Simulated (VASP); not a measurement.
Input of a VASP 6.6.1 run:

Contents of INCAR:

```
SYSTEM = AlSiCN
PREC = Accurate
ENCUT = 520
EDIFF = 1E-7
ISMEAR = 0
SIGMA = 0.05
LREAL = .False.
LASPH = .True.
NELM = 80
ALGO = Normal
ISIF = 2
LWAVE = .False.
LCHARG = .True.
GGA = PE
LVHAR = .True.
KPAR = 8
```

Contents of KPOINTS:

```
regular mesh
0
Gamma
  7 5 1
  0 0 0
```

File POSCAR:

```
AlSiCN                                  
1.0
    3.0836857290      0.0000000000      0.0000000000
    0.0000000000      4.3609901800      0.0000000000
    0.0000000000      0.0000000000     24.8941941634
  Al              N               Si              C             
     8     8     8     8
Direct
     0.0000000000000000    0.9925546142618109    0.9992130048234429
     0.5000000000000000    0.4821384388082978    0.0623481812791732
     0.0000000000000000    0.9829672165745802    0.1256240104460606
     0.5000000000000000    0.4831133303210419    0.1881037234367430
     0.0000000000000000    0.9831043588929531    0.2512407582870885
     0.5000000000000000    0.4829542393312701    0.3137100144737032
     0.0000000000000000    0.9820978336245408    0.3769629366191313
     0.5000000000000000    0.4925162269671162    0.4400638620973931
     0.0000000000000000    0.2308396096265179    0.0631883127045806
     0.5000000000000000    0.7314505655627759    0.9988048983671995
     0.0000000000000000    0.2310844352695519    0.1884645624104147
     0.5000000000000000    0.7308817871922674    0.1251157657735103
     0.0000000000000000    0.2308960840932117    0.3142185751735968
     0.5000000000000000    0.7310851376451163    0.2508802557996437
     0.0000000000000000    0.2315012445074494    0.4404678923317885
     0.5000000000000000    0.7308742859940983    0.3761211789565526
     0.0000000000000000    0.0080353995840645    0.5023877439937335
     0.5000000000000000    0.5185478270241028    0.5642741448104130
     0.0000000000000000    0.0180931455819849    0.6260842713528726
     0.5000000000000000    0.5184412500518106    0.6886358224351000
     0.0000000000000000    0.0184444111593928    0.7505585011385731
     0.5000000000000000    0.5181012211173234    0.8131181630385813
     0.0000000000000000    0.0185492256667840    0.8749436777965895
     0.5000000000000000    0.5080367945761818    0.9368556394125458
     0.0000000000000000    0.2680624162377265    0.5633930705053303
     0.5000000000000000    0.7684716745184296    0.5028649297750227
     0.0000000000000000    0.2678471719378339    0.6882850602991605
     0.5000000000000000    0.7675164030162014    0.6265642789379660
     0.0000000000000000    0.2675000959879516    0.8126386291419102
     0.5000000000000000    0.7678345988189812    0.7509064138145106
     0.0000000000000000    0.2684212112613216    0.9363750662209559
     0.5000000000000000    0.7680377447873095    0.8758246759467161
```

Potentials or basis: VASP PAW PBE potentials, release 64 (Al, N, Si, C).

Run with:

```bash
$ cat potpaw_PBE.64/Al/POTCAR potpaw_PBE.64/N/POTCAR potpaw_PBE.64/Si/POTCAR potpaw_PBE.64/C/POTCAR > POTCAR
$ mpirun -np 8 vasp_std > vasp.out
```

**Question.** Estimate the largest force.

**Answer.** 0.019 eV/Å.

**Question.** Estimate the pressure.

**Answer.** 2.3 GPa.

**Question.** Estimate the band gap on the k mesh.

**Answer.** 1.44 eV, direct.

Stress tensor (GPa, compression positive):
```
3.88 0.00 0.00
0.00 3.01 0.00
0.00 0.00 0.10
```

A hybrid or GW would open this gap; PBE tends to underestimate it.

The VASP run behind this (32 atoms in its input) took 2.3 min of wall time on 8 MPI ranks of Intel Xeon Platinum 8488C (Sapphire Rapids). The host was shared with other jobs.
